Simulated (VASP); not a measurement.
Here is the system:

```
MgS
1.0
    0.00000     2.64859     2.64859
    2.64859     0.00000     2.64859
    2.64859     2.64859     0.00000
Mg S
1 1
Direct
  0.00000   0.00000   0.00000
  0.50000   0.50000   0.50000
```

All values below come from vdW-DF-cx, VASP's PBE PAW potentials (set 64) (plane waves; VASP). Numerical set-up: 520 eV cut-off, 9×9×9 Γ-centred mesh, Gaussian smearing of 0.050 eV, potentials Mg S.

Question: The job: MgS (rock salt), 2 atoms, vdW-DF-cx, static run, 520 eV, 9×9×9 Γ-centred mesh. Roughly how much core time does it take on a busy server core?

Answer: About 20 core-seconds (one run on a shared machine, a rough figure). It had 35 irreducible k-points, 8 bands, up to 1018 plane waves and 13 electronic steps.

The compound is MgS in the rock salt structure. This cell is one point of a volume scan, at 1.06 of the reference volume.
